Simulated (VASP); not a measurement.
# EuMo (Pm-3m) in VASP: notebook

The runs below take EuMo through relaxation of cell and atoms, with LDA, PBE, PBEsol, RPBE, revPBE.

All numbers are computed with VASP 6.6.1; they aren't measurements. Logs are shortened: lines on timing, memory, paths and dates and some standing lists are left out, and cuts for length are marked.

## 1. The crystal as given

It takes space group Pm-3m (No. 221, cubic). The conventional cell has a = 3.531 Å, b = 3.531 Å, c = 3.531 Å, α = 90.00°, β = 90.00°, γ = 90.00°. Eu (site symmetry m-3m) has 8 Mo at 3.06 Å as nearest neighbours. Mo (site symmetry m-3m) has 8 Eu at 3.06 Å as nearest neighbours.

The cell was built by a generator and needn't be a form met in nature.

## 2. Relaxation of cell and atoms, LDA, collinear spin, ferromagnetic start

Contents of INCAR:

```
SYSTEM = EuMo
  PREC = Accurate
  ENCUT = 600
  EDIFF = 1E-7
  ISMEAR = -1
  SIGMA = 0.05
  LREAL = .False.
  LASPH = .True.
  NELM = 100
  ALGO = Normal
  ISIF = 3
  LWAVE = .False.
  LCHARG = .False.
  ISPIN = 2
  MAGMOM = 7 1
  LORBIT = 11
  LMAXMIX = 6
  GGA = CA
  IBRION = 2
  NSW = 60
  EDIFFG = -0.02
```

Contents of KPOINTS:

```
Automatic mesh
0
Gamma
  6 6 6
  0 0 0
```

Contents of POSCAR:

```
EuMo
1.0
    3.5314500000      0.0000000000      0.0000000000
    0.0000000000      3.5314500000      0.0000000000
    0.0000000000      0.0000000000      3.5314500000
Eu Mo
1 1
Direct
    0.5000000000      0.5000000000      0.5000000000
    0.0000000000      0.0000000000      0.0000000000
```

Potentials or basis: VASP PAW PBE potentials, release 64 (Eu, Mo_sv).

The run is started by

```console
$ cat potpaw_PBE.64/Eu/POTCAR potpaw_PBE.64/Mo_sv/POTCAR > POTCAR
$ mpirun -np 1 vasp_std > vasp.out
```

OUTCAR:

```text
SYSTEM = EuMo
   PREC = Accurate
   ENCUT = 600
   EDIFF = 1E-7
   ISMEAR = -1
   LREAL = .False.
   LASPH = .True.
   NELM = 100
   ISIF = 3
   ISPIN = 2
   LORBIT = 11
   GGA = CA
   IBRION = 2
   NSW = 60
   EDIFFG = -0.02

 ion  position               nearest neighbor table
   1  0.500  0.500  0.500-   2 3.06   2 3.06   2 3.06   2 3.06   2 3.06   2 3.06   2 3.06   2 3.06

   2  0.000  0.000  0.000-   1 3.06   1 3.06   1 3.06   1 3.06   1 3.06   1 3.06   1 3.06   1 3.06

  LATTYP: Found a simple cubic cell.
 ALAT       =     3.5314500000

  Lattice vectors:

 A1 = (   3.5314500000,   0.0000000000,   0.0000000000)
 A2 = (   0.0000000000,   3.5314500000,   0.0000000000)
 A3 = (   0.0000000000,   0.0000000000,   3.5314500000)

Analysis of symmetry for initial positions (statically):
=====================================================================
 Subroutine PRICEL returns:
 Original cell was already a primitive cell.

 Routine SETGRP: Setting up the symmetry group for a
 simple cubic supercell.

 Subroutine GETGRP returns: Found 48 space group operations
 (whereof 48 operations were pure point group operations)
 out of a pool of 48 trial point group operations.

The static configuration has the point symmetry O_h .

Analysis of symmetry for dynamics (positions and initial velocities):
=====================================================================
 Subroutine PRICEL returns:
 Original cell was already a primitive cell.

 Routine SETGRP: Setting up the symmetry group for a
 simple cubic supercell.

 Subroutine GETGRP returns: Found 48 space group operations
 (whereof 48 operations were pure point group operations)
 out of a pool of 48 trial point group operations.

The dynamic configuration has the point symmetry O_h .

Analysis of structural, dynamic, and magnetic symmetry:
=====================================================================
 Subroutine PRICEL returns:
 Original cell was already a primitive cell.

 Routine SETGRP: Setting up the symmetry group for a
 simple cubic supercell.

 Subroutine GETGRP returns: Found 48 space group operations
 (whereof 48 operations were pure point group operations)
 out of a pool of 48 trial point group operations.

The overall configuration has the point symmetry O_h .

 Subroutine INISYM returns: Found 48 space group operations
 (whereof 48 operations are pure point group operations),
[... 104 lines left out ...]
   EMIN   =  10.00;   EMAX   =-10.00  energy-range for DOS
   EFERMI =   0.00;   METHOD = LEGACY
   ISMEAR =    -1;   SIGMA  =   0.05  broadening in eV -4-tet -1-fermi 0-gaus
   EFERMI_NEDOS =   21; number of points for ismear=-14 and -15
   IALGO  =     38    algorithm
   IMIX   =      4    mixing-type and parameters
     AMIX     =   0.40;   BMIX     =  1.00
     AMIX_MAG =   1.60;   BMIX_MAG =  1.00
  volume/ion in A,a.u.               =      22.02       148.60
  Fermi-wavevector in a.u.,A,eV,Ry     =   1.456271  2.751954 28.854236  2.120727
  Thomas-Fermi vector in A             =   2.573209
   LORBIT       =     11    0 simple, 1 ext, 2 COOP (PROOUT), +10 PAW based schemes
   GGA     = CA    functional components
   LHFCALC =     F    Hartree Fock is set to
   AEXX    =    0.0000 exact exchange contribution
   IVDW    =     0    specifies the selected vdW correction
   LEPSILON=     F    determine dielectric tensor
   LRPA    =     F    only Hartree local field effects (RPA)
 conjugate gradient relaxation of ions
 spin polarized calculation
  energy-cutoff  :      600.00
  volume of cell :       44.04
 maximum number of plane-waves:      1492
   NGX = 15   NGY = 15   NGZ = 15

--------------------------------------- Ionic step        1  -------------------------------------------

 number of electron      31.0000005 magnetization       5.9525667

 Free energy of the ion-electron system (eV)
  ---------------------------------------------------
  ext. energy  EPLUGINS =         0.00000000
  ---------------------------------------------------
  free energy    TOTEN  =       -21.71644466 eV

  energy without entropy =      -21.67758157  energy(sigma->0) =      -21.69701311

------------------------ aborting loop because EDIFF is reached ----------------------------------------

  FORCE on cell =-STRESS in cart. coord.  units (eV):
  Direction    XX          YY          ZZ          XY          YZ          ZX
  --------------------------------------------------------------------------------------
  -------------------------------------------------------------------------------------
  Total       -2.4486864     -2.4486864     -2.4486864     -0.0000000     -0.0000000      0.0000000
  in kB      -89.0808932    -89.0808932    -89.0808932     -0.0000000     -0.0000000      0.0000000
  external PRESSURE =     -89.0808932 kB  Pullay stress =       0.0000000 kB
[... 61 lines left out ...]
--------------------------------------- Ionic step        3  -------------------------------------------

 number of electron      31.0000006 magnetization      -6.1360065

 Free energy of the ion-electron system (eV)
  ---------------------------------------------------
  ext. energy  EPLUGINS =         0.00000000
  ---------------------------------------------------
  free energy    TOTEN  =       -21.87124270 eV

  energy without entropy =      -21.83594656  energy(sigma->0) =      -21.85359463

 E-fermi :   7.0373     XC(G=0): -12.6018

 val. band max:        7.0097722898   @ k =   0.3333   0.3333   0.0000
 cond. band min:       7.0464286954   @ k =   0.5000   0.1667   0.1667
 fundamental gap:      0.0366564056
 Fermi energy:         7.0372977199

 spin component 1

 k-point     1 :       0.0000    0.0000    0.0000
  band No.  band energies     occupation
      1     -52.9956      1.00000
      2     -30.9636      1.00000
      3     -27.2684      1.00000
      4     -27.2684      1.00000
      5     -27.2684      1.00000
      6     -10.0441      1.00000
[... 509 lines left out ...]
     22      10.7541      0.00000
     23      10.7541      0.00000
 Fermi energy:         7.0372977199

 spin component 2

 k-point     1 :       0.0000    0.0000    0.0000
  band No.  band energies     occupation
      1     -52.7746      1.00000
      2     -33.5577      1.00000
      3     -27.0368      1.00000
      4     -27.0368      1.00000
      5     -27.0368      1.00000
      6     -12.0014      1.00000
[... 538 lines left out ...]
  FREE ENERGIE OF THE ION-ELECTRON SYSTEM (eV)
  ---------------------------------------------------
  free  energy   TOTEN  =       -21.8712426990 eV

  energy  without entropy=      -21.8359465578  energy(sigma->0) =      -21.85359463

 reached required accuracy - stopping structural energy minimisation

 total charge

# of ion       s       p       d       f       tot
--------------------------------------------------
    1        2.104   5.624   0.868   6.348  14.944
    2        2.353   6.052   4.108   0.000  12.513
--------------------------------------------------
tot          4.457  11.676   4.976   6.348  27.457

 magnetization (x)

# of ion       s       p       d       f       tot
--------------------------------------------------
    1       -0.005   0.062  -0.103  -6.224  -6.271
    2       -0.010  -0.006   0.380   0.000   0.363
--------------------------------------------------
tot         -0.015   0.055   0.277  -6.224  -5.908
```

Wall time 3.6 min (1 thread of AMD EPYC 9R45 (Zen 5), shared host); peak memory 0.17 GiB.

What came out:

```yaml
Free_energy: -21.8712 eV
Relaxed_volume: 19.54 Å³/atom
Relaxed_cell: a = 3.394 Å, b = 3.394 Å, c = 3.394 Å, α = 90.00°, β = 90.00°, γ = 90.00°
Space_group_after_relaxing_to_0.05_Å: Pm-3m (No. 221)
Energy_gained_by_relaxing: 77.4 meV/atom
Ionic_steps: 3
Pressure_after_relaxing: 0.0 GPa
Band_gap_on_the_k_mesh: none (metal or under the smearing width)
Net_moment: -6.14 μB per cell
Site_moments: Eu -6.27; Mo +0.36 μB
Valence_electrons_inside_the_program's_atomic_spheres: Eu 14.94; Mo 12.51
```

Step by step:
```tsv
step	energy change (eV)	largest force (eV/Å)	pressure (GPa)	volume (Å³)
1	0.0000	0.0000	-8.91	44.04
2	-0.1053	0.0000	7.03	36.69
3	-0.1548	0.0000	0.00	39.08
```

Final structure:
```
Eu Mo
1.0
     3.39352    0.00000    0.00000
     0.00000    3.39352    0.00000
     0.00000    0.00000    3.39352
Eu Mo
1 1
Direct
  0.50000 0.50000 0.50000
  0.00000 0.00000 0.00000
```

Caveat: the PAW data sets were made with another functional, which shifts forces and pressure a little; spin-orbit coupling is left out, which moves the levels of the heavy elements; without U or exact exchange the f levels are misplaced, which can close gaps and shift moments and volumes. The state reached can hang on the start; a lower one may exist.

## 3. Relaxation of cell and atoms, PBE, collinear spin, ferromagnetic start

Edit INCAR of step 2 so:

```diff
@@ -17,3 +17,3 @@
   LMAXMIX = 6
-  GGA = CA
+  GGA = PE
   IBRION = 2
```

KPOINTS is that of step 2.

POSCAR is that of step 2.

Potentials or basis: VASP PAW PBE potentials, release 64 (Eu, Mo_sv).

The run is started by

```console
$ cat potpaw_PBE.64/Eu/POTCAR potpaw_PBE.64/Mo_sv/POTCAR > POTCAR
$ mpirun -np 1 vasp_std > vasp.out
```

OUTCAR:

```text
SYSTEM = EuMo
   PREC = Accurate
   ENCUT = 600
   EDIFF = 1E-7
   ISMEAR = -1
   LREAL = .False.
   LASPH = .True.
   NELM = 100
   ISIF = 3
   ISPIN = 2
   LORBIT = 11
   GGA = PE
   IBRION = 2
   NSW = 60
   EDIFFG = -0.02

 ion  position               nearest neighbor table
   1  0.500  0.500  0.500-   2 3.06   2 3.06   2 3.06   2 3.06   2 3.06   2 3.06   2 3.06   2 3.06

   2  0.000  0.000  0.000-   1 3.06   1 3.06   1 3.06   1 3.06   1 3.06   1 3.06   1 3.06   1 3.06

  LATTYP: Found a simple cubic cell.
[... 1302 lines left out ...]
 -----------------------------------------------------------------------------
  energy-cutoff  :      600.00
  volume of cell :       43.89
      direct lattice vectors                 reciprocal lattice vectors
     3.527471338  0.000000000  0.000000000     0.283489192  0.000000000 -0.000000000
    -0.000000000  3.527471338  0.000000000    -0.000000000  0.283489192 -0.000000000
     0.000000000  0.000000000  3.527471338    -0.000000000 -0.000000000  0.283489192

 POSITION                                       TOTAL-FORCE (eV/Angst)
 -----------------------------------------------------------------------------------
      1.76374      1.76374      1.76374        -0.000000      0.000000      0.000000
      0.00000      0.00000      0.00000         0.000000     -0.000000      0.000000
 -----------------------------------------------------------------------------------
    total drift:                                0.000000      0.000000      0.000000

  FREE ENERGIE OF THE ION-ELECTRON SYSTEM (eV)
  ---------------------------------------------------
  free  energy   TOTEN  =       -20.3431556904 eV

  energy  without entropy=      -20.3074909648  energy(sigma->0) =      -20.32532333

 reached required accuracy - stopping structural energy minimisation

 total charge

# of ion       s       p       d       f       tot
--------------------------------------------------
    1        2.097   5.679   0.700   6.374  14.850
    2        2.336   6.039   3.994   0.000  12.369
--------------------------------------------------
tot          4.434  11.718   4.694   6.374  27.219

 magnetization (x)

# of ion       s       p       d       f       tot
--------------------------------------------------
    1        0.004  -0.105   0.105   6.287   6.291
    2       -0.007   0.001  -0.978   0.000  -0.985
--------------------------------------------------
tot         -0.003  -0.104  -0.873   6.287   5.306
```

CONTCAR:

```text
EuMo
   1.00000000000000
     3.5274713383556322    0.0000000000000000    0.0000000000000000
    -0.0000000000000000    3.5274713383556322    0.0000000000000000
     0.0000000000000000    0.0000000000000000    3.5274713383556322
  Eu              Mo
     1     1
Direct
     0.5000000000000000    0.5000000000000000    0.5000000000000000
     0.0000000000000000    0.0000000000000000    0.0000000000000000

  0.00000000E+00  0.00000000E+00  0.00000000E+00
  0.00000000E+00  0.00000000E+00  0.00000000E+00
```

Wall time 1.9 min (1 thread of AMD EPYC 9R45 (Zen 5), shared host); peak memory 0.19 GiB.

What came out:

* Free energy: -20.3432 eV
* Relaxed volume: 21.95 Å³/atom
* Relaxed cell: a = 3.527 Å, b = 3.527 Å, c = 3.527 Å, α = 90.00°, β = 90.00°, γ = 90.00°
* Space group after relaxing (to 0.05 Å): Pm-3m (No. 221)
* Energy gained by relaxing: 0.0 meV/atom
* Ionic steps: 2
* Pressure after relaxing: 0.0 GPa
* Band gap on the k mesh: none (metal or under the smearing width)
* Net moment: 5.48 μB per cell
* Site moments: Eu +6.29; Mo -0.98 μB
* Valence electrons inside the program's atomic spheres: Eu 14.85; Mo 12.37

Final structure:
```xyz
2
Lattice="3.5275 0.0000 0.0000 0.0000 3.5275 0.0000 0.0000 0.0000 3.5275" Properties=species:S:1:pos:R:3 pbc="T T T"
Eu    1.7637    1.7637    1.7637
Mo    0.0000    0.0000    0.0000
```

Levels at points of the mesh, in eV from the Fermi level:
Spin up:
| k point | band 15 | band 16 | band 17 | band 18 | band 19 | band 20 | band 21 | band 22 |
| --- | --- | --- | --- | --- | --- | --- | --- | --- |
| (0.00, 0.00, 0.00) | -0.50 | -0.50 | -0.50 | -0.49 | 0.75 | 0.75 | 0.75 | 4.00 |
| (0.50, 0.00, 0.00) | -0.66 | -0.39 | -0.39 | 0.23 | 0.89 | 1.09 | 1.09 | 1.77 |
| (0.50, 0.50, 0.00) | -0.55 | -0.50 | -0.50 | -0.39 | -0.38 | 2.29 | 2.66 | 3.16 |
| (0.50, 0.50, 0.50) | -0.40 | -0.18 | -0.18 | -0.18 | -0.10 | -0.10 | -0.10 | 2.37 |
Spin down:
| k point | band 11 | band 12 | band 13 | band 14 | band 15 | band 16 |
| --- | --- | --- | --- | --- | --- | --- |
| (0.00, 0.00, 0.00) | -2.76 | 0.14 | 0.14 | 0.14 | 3.95 | 3.95 |
| (0.50, 0.00, 0.00) | -1.18 | -0.06 | -0.06 | 0.43 | 1.67 | 2.34 |
| (0.50, 0.50, 0.00) | -1.17 | -1.17 | 1.65 | 2.28 | 2.88 | 2.88 |
| (0.50, 0.50, 0.50) | -0.53 | 0.11 | 0.11 | 0.11 | 1.72 | 1.72 |

Caveat: spin-orbit coupling is left out, which moves the levels of the heavy elements; without U or exact exchange the f levels are misplaced, which can close gaps and shift moments and volumes. The state reached can hang on the start; a lower one may exist.

[end of part 1 of 2]
